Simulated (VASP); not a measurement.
## A VASP 6.6.1 single-point calculation on Li₃Bi

INCAR

```
LCHARG = .FALSE.
TIME = 4
EDIFF = 1E-7
IBRION = -1
LREAL = .FALSE.
ISMEAR = -1
LASPH = .TRUE.
NBANDS = 20
ISIF = 2
NSW = 0
ENCUT = 520
NELM = 88
GGA = PE
SIGMA = 0.02
PREC = Accurate
LWAVE = .FALSE.
ALGO = Damped
```

KPOINTS

```
KPOINTS created by Atomic Simulation Environment
0
Gamma
6 6 6
0 0 0
```

POSCAR

```
Li Bi
 1.0000000000000000
    -0.0000000000000000    3.3506946163408573    3.3506946163408573
     3.3506946163408573   -0.0000000000000000    3.3506946163408573
     3.3506946163408573    3.3506946163408573    0.0000000000000000
 Li  Bi
   3   1
Cartesian
  1.6753473081704287  1.6753473081704287  1.6753473081704287
  5.0260419245112864  5.0260419245112864  5.0260419245112864
  3.3506946163408573  3.3506946163408573  3.3506946163408573
  0.0000000000000000 -0.0000000000000000 -0.0000000000000000
```

The recommended PBE PAW datasets give the neutral cell 24 valence electrons.

Command

```
mpirun -np 1 vasp_std
```

OSZICAR

```
N       E                     dE             d eps       ncg     rms           ort
DAV:   1     0.254839469059E+03    0.25484E+03   -0.11233E+04   320   0.143E+03
DAV:   2     0.545142353170E+02   -0.20033E+03   -0.19740E+03   320   0.390E+02
DAV:   3     0.648978539525E+01   -0.48024E+02   -0.47145E+02   320   0.180E+02
DAV:   4    -0.815274697884E+01   -0.14643E+02   -0.14523E+02   320   0.100E+02
DAV:   5    -0.114251707118E+02   -0.32724E+01   -0.32492E+01   320   0.380E+01
SDA:   6    -0.112924948301E+02    0.13268E+00   -0.37738E+01   320   0.943E+00   0.000E+00
DMP:   7    -0.372912136961E+01    0.75634E+01   -0.15327E+03   320   0.376E+02  -0.420E+01
DMP:   8     0.450234182826E+03    0.45396E+03   -0.18417E+05   320   0.457E+04  -0.184E+03
DMP:   9     0.809254169489E+03    0.35902E+03   -0.19170E+05   320   0.475E+04  -0.240E+03
DMP:  10     0.139432877524E+04    0.58507E+03   -0.27731E+05   320   0.688E+04  -0.306E+03
...
DMP:  80     0.526808321736E+03    0.59478E+02   -0.17946E+05   320   0.390E+04  -0.344E+04
DMP:  81     0.447737461690E+03   -0.79071E+02   -0.85546E+04   320   0.186E+04  -0.165E+04
DMP:  82     0.452093836983E+03    0.43564E+01   -0.91046E+05   320   0.198E+05  -0.175E+05
DMP:  83     0.415223623698E+03   -0.36870E+02   -0.26919E+05   320   0.584E+04  -0.517E+04
DMP:  84     0.379280216817E+03   -0.35943E+02   -0.44784E+06   320   0.972E+05  -0.859E+05
DMP:  85     0.409347236709E+03    0.30067E+02   -0.26014E+06   320   0.565E+05  -0.499E+05
DMP:  86     0.347491607959E+03   -0.61856E+02   -0.25458E+07   320   0.553E+06  -0.488E+06
DMP:  87     0.408336034070E+03    0.60844E+02   -0.13001E+06   320   0.282E+05  -0.249E+05
DMP:  88     0.337229811000E+03   -0.71106E+02   -0.10831E+07   320   0.235E+06  -0.208E+06
   1 F= 0.33722981E+03 E0= 0.33723135E+03  d E =-.308065E-02
```

Standard output (part)

```
POSCAR found type information on POSCAR LiBi
 POSCAR found :  2 types and       4 ions
 LDA part: xc-table for (Slater+PW92), standard interpolation
 POSCAR, INCAR and KPOINTS ok, starting setup
 WAVECAR not read
 entering main loop
 final diagonalization occupied
|     The electronic self-consistency was not achieved in the given           |
|     number of steps (NELM). The forces and other quantities evaluated       |
|     might not be reliable so examine the results carefully. If you find     |
|     spurious results, we suggest increasing NELM, if you were close to      |
|     convergence or switching to a different ALGO or adjusting the           |
|     density mixing parameters otherwise.                                    |
```

It didn't converge.

**Question.** Why shouldn't this run be trusted?

**Answer.** Damping step far too long. It didn't converge.

Run time: the VASP run behind this (4 atoms in its input) lasted 88 s of wall time on one MPI rank of Intel Xeon Platinum 8488C. The host was shared with other jobs.
